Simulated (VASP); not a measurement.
Elastic constants (GPa) of a crystal from VASP with PBE GGA, VASP's PBE PAW potentials (set 64):

|  | xx | yy | zz | yz | xz | xy |
|---|---|---|---|---|---|---|
| xx | 138.6 | 17.5 | 17.5 | 0.0 | 0.0 | 0.0 |
| yy | 17.5 | 138.6 | 17.5 | 0.0 | 0.0 | 0.0 |
| zz | 17.5 | 17.5 | 138.6 | 0.0 | 0.0 | 0.0 |
| yz | 0.0 | 0.0 | 0.0 | 27.5 | 0.0 | 0.0 |
| xz | 0.0 | 0.0 | 0.0 | 0.0 | 27.5 | 0.0 |
| xy | 0.0 | 0.0 | 0.0 | 0.0 | 0.0 | 27.5 |

The 4f electrons are frozen in the core of the lanthanide potential, so 4f levels, which can set the real gap, and their magnetism are missing.

Task: Work out the Voigt, Reuss and Hill moduli, Young's modulus and Poisson's ratio.

Result: All eigenvalues are positive (smallest 27.5 GPa), so the crystal is stable. K_V = (C11+C22+C33+2(C12+C13+C23))/9 = (415.8 + 2×52.5)/9 = 57.9 GPa; G_V = (415.8 − 52.5 + 3×82.5)/15 = 40.7 GPa. From the compliances, K_R = 57.9 GPa and G_R = 35.2 GPa. Hill: K = 57.9 GPa, G = 38.0 GPa, E = 9KG/(3K+G) = 93.4 GPa, ν = (3K−2G)/(2(3K+G)) = 0.231. K/G = 1.52, below Pugh's 1.75; universal anisotropy A^U = 0.79.

Task: With a density of 6.03 g/cm³, what are the mean sound speeds?

Result: v_l = √((K+4G/3)/ρ) = 4.24 km/s and v_t = √(G/ρ) = 2.51 km/s. The crystal is EuS (rock salt), cubic.

The compound is EuS in the rock salt structure. It was relaxed first.
